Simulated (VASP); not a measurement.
Method: LDA (Ceperley-Alder, Perdew-Zunger), VASP's LDA PAW potentials (set 64) (plane waves; VASP 6.6.1).

Input for VASP

INCAR:
```
SYSTEM = Si
PREC = Accurate
ENCUT = 400
EDIFF = 1E-7
NELM = 100
ALGO = Normal
LREAL = .FALSE.
LASPH = .TRUE.
ISMEAR = 0
SIGMA = 0.05
LWAVE = .FALSE.
LCHARG = .FALSE.
IBRION = 6
NFREE = 2
POTIM = 0.015
NSW = 1
ISIF = 2
LPHON_DISPERSION = .TRUE.
```

### QPOINTS
```
k-points along high-symmetry lines
13
Line-mode
Cartesian
  0.000000   0.000000   0.000000 ! GAMMA
  0.000000   0.183867   0.000000 ! X

  0.000000   0.183867   0.000000 ! X
  0.045967   0.183867   0.045967 ! U

  0.137900   0.137900  -0.000000 ! K
  0.000000   0.000000   0.000000 ! GAMMA

  0.000000   0.000000   0.000000 ! GAMMA
  0.091934   0.091934   0.091934 ! L

  0.091934   0.091934   0.091934 ! L
  0.091934   0.183867  -0.000000 ! W

  0.091934   0.183867  -0.000000 ! W
  0.000000   0.183867   0.000000 ! X
```

File KPOINTS:
```
Automatic mesh
0
Gamma
2 2 2
0 0 0
```

**POSCAR**
```
Si
1
    0.0000000000     8.1580691346     8.1580691346
    8.1580691346     0.0000000000     8.1580691346
    8.1580691346     8.1580691346     0.0000000000
Si
54
Direct
  0.0000000000   0.0000000000   0.0000000000
  0.0000000000   0.0000000000   0.3333333333
  0.0000000000   0.0000000000   0.6666666667
  0.0000000000   0.3333333333   0.0000000000
  0.0000000000   0.3333333333   0.3333333333
  0.0000000000   0.3333333333   0.6666666667
  0.0000000000   0.6666666667   0.0000000000
  0.0000000000   0.6666666667   0.3333333333
  0.0000000000   0.6666666667   0.6666666667
  0.3333333333   0.0000000000   0.0000000000
  0.3333333333   0.0000000000   0.3333333333
  0.3333333333   0.0000000000   0.6666666667
  0.3333333333   0.3333333333   0.0000000000
  0.3333333333   0.3333333333   0.3333333333
  0.3333333333   0.3333333333   0.6666666667
  0.3333333333   0.6666666667   0.0000000000
  0.3333333333   0.6666666667   0.3333333333
  0.3333333333   0.6666666667   0.6666666667
  0.6666666667   0.0000000000   0.0000000000
  0.6666666667   0.0000000000   0.3333333333
  0.6666666667   0.0000000000   0.6666666667
  0.6666666667   0.3333333333   0.0000000000
  0.6666666667   0.3333333333   0.3333333333
  0.6666666667   0.3333333333   0.6666666667
  0.6666666667   0.6666666667   0.0000000000
  0.6666666667   0.6666666667   0.3333333333
  0.6666666667   0.6666666667   0.6666666667
  0.0833333333   0.0833333333   0.0833333333
  0.0833333333   0.0833333333   0.4166666667
  0.0833333333   0.0833333333   0.7500000000
  0.0833333333   0.4166666667   0.0833333333
  0.0833333333   0.4166666667   0.4166666667
  0.0833333333   0.4166666667   0.7500000000
  0.0833333333   0.7500000000   0.0833333333
  0.0833333333   0.7500000000   0.4166666667
  0.0833333333   0.7500000000   0.7500000000
  0.4166666667   0.0833333333   0.0833333333
  0.4166666667   0.0833333333   0.4166666667
  0.4166666667   0.0833333333   0.7500000000
  0.4166666667   0.4166666667   0.0833333333
  0.4166666667   0.4166666667   0.4166666667
  0.4166666667   0.4166666667   0.7500000000
  0.4166666667   0.7500000000   0.0833333333
  0.4166666667   0.7500000000   0.4166666667
  0.4166666667   0.7500000000   0.7500000000
  0.7500000000   0.0833333333   0.0833333333
  0.7500000000   0.0833333333   0.4166666667
  0.7500000000   0.0833333333   0.7500000000
  0.7500000000   0.4166666667   0.0833333333
  0.7500000000   0.4166666667   0.4166666667
  0.7500000000   0.4166666667   0.7500000000
  0.7500000000   0.7500000000   0.0833333333
  0.7500000000   0.7500000000   0.4166666667
  0.7500000000   0.7500000000   0.7500000000
```

POTCAR, in this order: Si (LDA.64 set). Program: vasp_std.

Output

**OSZICAR**
```
       N       E                     dE             d eps       ncg     rms          rms(c)
DAV:   1     0.471812074137E+03    0.47181E+03   -0.70526E+04   816   0.106E+03
DAV:   2    -0.273418708461E+03   -0.74523E+03   -0.71167E+03   992   0.173E+02
DAV:   3    -0.326705482331E+03   -0.53287E+02   -0.52556E+02  1000   0.419E+01
DAV:   4    -0.328080907407E+03   -0.13754E+01   -0.13670E+01  1000   0.833E+00
DAV:   5    -0.328127239917E+03   -0.46333E-01   -0.46186E-01  1016   0.139E+00    0.259E+01
DAV:   6    -0.323245828668E+03    0.48814E+01   -0.28039E+00   904   0.279E+00    0.156E+01
DAV:   7    -0.321009778636E+03    0.22361E+01   -0.57036E+00   920   0.397E+00    0.105E+00
DAV:   8    -0.321008606585E+03    0.11721E-02   -0.36803E-01   928   0.126E+00    0.319E-01
DAV:   9    -0.321006857844E+03    0.17487E-02   -0.99090E-03  1016   0.199E-01    0.309E-01
DAV:  10    -0.321007205824E+03   -0.34798E-03   -0.40347E-04   952   0.469E-02    0.123E-01
DAV:  11    -0.321007222315E+03   -0.16491E-04   -0.25796E-04   928   0.328E-02    0.338E-02
DAV:  12    -0.321007223420E+03   -0.11045E-05   -0.80815E-06   992   0.686E-03    0.173E-02
DAV:  13    -0.321007223621E+03   -0.20143E-06   -0.17019E-06   976   0.235E-03    0.106E-02
DAV:  14    -0.321007223545E+03    0.76499E-07   -0.17955E-07   584   0.880E-04
   1 F= -.32100722E+03 E0= -.32100722E+03  d E =-.224674E-14
 Found     1 degrees of freedom:
       N       E                     dE             d eps       ncg     rms          rms(c)
DAV:   1    -0.321005550509E+03    0.16731E-02   -0.54546E-02  1448   0.433E-01    0.125E-01
DAV:   2    -0.321005807627E+03   -0.25712E-03   -0.31653E-03  1648   0.111E-01    0.412E-02
DAV:   3    -0.321005776630E+03    0.30997E-04   -0.10591E-04  1616   0.226E-02    0.237E-02
DAV:   4    -0.321005768895E+03    0.77344E-05   -0.42920E-05  1600   0.118E-02    0.712E-03
DAV:   5    -0.321005768988E+03   -0.92419E-07   -0.52519E-06  1632   0.476E-03    0.570E-03
DAV:   6    -0.321005768992E+03   -0.45875E-08   -0.34692E-07  1392   0.127E-03
   2 F= -.32100577E+03 E0= -.32100577E+03  d E =-.371330E-14
       N       E                     dE             d eps       ncg     rms          rms(c)
DAV:   1    -0.321005158304E+03    0.61068E-03   -0.17796E-01  1384   0.729E-01    0.228E-01
DAV:   2    -0.321005902068E+03   -0.74376E-03   -0.10080E-02  1648   0.200E-01    0.797E-02
DAV:   3    -0.321005789264E+03    0.11280E-03   -0.41366E-04  1584   0.431E-02    0.426E-02
DAV:   4    -0.321005769247E+03    0.20017E-04   -0.13735E-04  1608   0.213E-02    0.147E-02
DAV:   5    -0.321005769133E+03    0.11440E-06   -0.12447E-05  1656   0.766E-03    0.102E-02
DAV:   6    -0.321005769076E+03    0.56869E-07   -0.11095E-06  1680   0.217E-03    0.495E-03
DAV:   7    -0.321005768946E+03    0.13004E-06   -0.37092E-07  1424   0.117E-03    0.224E-03
DAV:   8    -0.321005768950E+03   -0.38162E-08   -0.12729E-07  1024   0.661E-04
   3 F= -.32100577E+03 E0= -.32100577E+03  d E =-.546929E-14
```

File OUTCAR:
```
------------------------ aborting loop because EDIFF is reached ----------------------------------------
  FORCE on cell =-STRESS in cart. coord.  units (eV):
  Direction    XX          YY          ZZ          XY          YZ          ZX
  --------------------------------------------------------------------------------------
  Total      -12.0939263    -12.0900024    -12.0900024     -0.0000000     -0.1342427      0.0000000
  in kB      -17.8437347    -17.8379453    -17.8379453     -0.0000000     -0.1980656      0.0000000
  external PRESSURE =     -17.8398751 kB  Pullay stress =       0.0000000 kB
  volume of cell :     1085.91
      direct lattice vectors                 reciprocal lattice vectors
     0.000000000  8.158069135  8.158069135    -0.061289012  0.061289012  0.061289012
     8.158069135  0.000000000  8.158069135     0.061289012 -0.061289012  0.061289012
     8.158069135  8.158069135  0.000000000     0.061289012  0.061289012 -0.061289012
 POSITION                                       TOTAL-FORCE (eV/Angst)
 -----------------------------------------------------------------------------------
     -0.01500      0.00000      0.00000         0.194292     -0.000000     -0.000000
      2.71936      2.71936      0.00000        -0.002698     -0.003294     -0.001077
      5.43871      5.43871      0.00000        -0.002699     -0.003291      0.001116
      2.71936      0.00000      2.71936        -0.002698     -0.001077     -0.003294
      5.43871      2.71936      2.71936        -0.000510     -0.000644     -0.000644
      8.15807      5.43871      2.71936         0.007903      0.001129     -0.001129
      5.43871      0.00000      5.43871        -0.002699      0.001116     -0.003291
      8.15807      2.71936      5.43871         0.007903     -0.001129      0.001129
     10.87743      5.43871      5.43871        -0.000484     -0.000677     -0.000677
      0.00000      2.71936      2.71936         0.007883      0.001067      0.001067
      2.71936      5.43871      2.71936        -0.000474     -0.000676      0.000676
      5.43871      8.15807      2.71936        -0.002699     -0.001116      0.003291
      2.71936      2.71936      5.43871        -0.000474      0.000676     -0.000676
      5.43871      5.43871      5.43871        -0.000510      0.000644      0.000644
      8.15807      8.15807      5.43871        -0.000577     -0.000001     -0.000043
      5.43871      2.71936      8.15807        -0.002699      0.003291     -0.001116
      8.15807      5.43871      8.15807        -0.000577     -0.000043     -0.000001
     10.87743      8.15807      8.15807        -0.000434     -0.000000     -0.000000
      0.00000      5.43871      5.43871         0.007883     -0.001067     -0.001067
      2.71936      8.15807      5.43871        -0.002698      0.001077      0.003294
      5.43871     10.87743      5.43871        -0.000505     -0.000648      0.000648
      2.71936      5.43871      8.15807        -0.002698      0.003294      0.001077
      5.43871      8.15807      8.15807        -0.000521     -0.000000     -0.000000
      8.15807     10.87743      8.15807        -0.000577      0.000043      0.000001
      5.43871      5.43871     10.87743        -0.000505      0.000648     -0.000648
      8.15807      8.15807     10.87743        -0.000577      0.000001      0.000043
     10.87743     10.87743     10.87743        -0.000484      0.000677      0.000677
      1.35968      1.35968      1.35968        -0.048157     -0.031045     -0.031045
      4.07903      4.07903      1.35968        -0.000425     -0.000095     -0.000050
      6.79839      6.79839      1.35968        -0.048830     -0.032328      0.032328
      4.07903      1.35968      4.07903        -0.000425     -0.000050     -0.000095
      6.79839      4.07903      4.07903        -0.004997      0.000000      0.000000
      9.51775      6.79839      4.07903         0.000794      0.000959      0.000649
      6.79839      1.35968      6.79839        -0.048830      0.032328     -0.032328
      9.51775      4.07903      6.79839         0.000794      0.000649      0.000959
     12.23710      6.79839      6.79839         0.000044      0.000637      0.000637
      1.35968      4.07903      4.07903        -0.005033     -0.000000     -0.000000
      4.07903      6.79839      4.07903        -0.000425      0.000050      0.000095
      6.79839      9.51775      4.07903         0.000773      0.000979     -0.000653
      4.07903      4.07903      6.79839        -0.000425      0.000095      0.000050
      6.79839      6.79839      6.79839         0.000443      0.000084      0.000084
      9.51775      9.51775      6.79839         0.000412      0.000054     -0.000054
      6.79839      4.07903      9.51775         0.000773     -0.000653      0.000979
      9.51775      6.79839      9.51775         0.000412     -0.000054      0.000054
     12.23710      9.51775      9.51775         0.000044     -0.000637     -0.000637
      1.35968      6.79839      6.79839        -0.048157      0.031045      0.031045
      4.07903      9.51775      6.79839         0.000048      0.000668     -0.000668
      6.79839     12.23710      6.79839         0.000773      0.000653     -0.000979
      4.07903      6.79839      9.51775         0.000048     -0.000668      0.000668
      6.79839      9.51775      9.51775         0.000443     -0.000084     -0.000084
      9.51775     12.23710      9.51775         0.000794     -0.000649     -0.000959
      6.79839      6.79839     12.23710         0.000773     -0.000979      0.000653
      9.51775      9.51775     12.23710         0.000794     -0.000959     -0.000649
     12.23710     12.23710     12.23710         0.000472     -0.000000     -0.000000
 -----------------------------------------------------------------------------------
    total drift:                                0.000015      0.000000      0.000000
  FREE ENERGIE OF THE ION-ELECTRON SYSTEM (eV)
  ---------------------------------------------------
  free  energy   TOTEN  =      -321.0057689499 eV

  energy  without entropy=     -321.0057689499  energy(sigma->0) =     -321.00576895
```
(Selected blocks of OUTCAR.)

The cell is a supercell, built from Si (diamond).
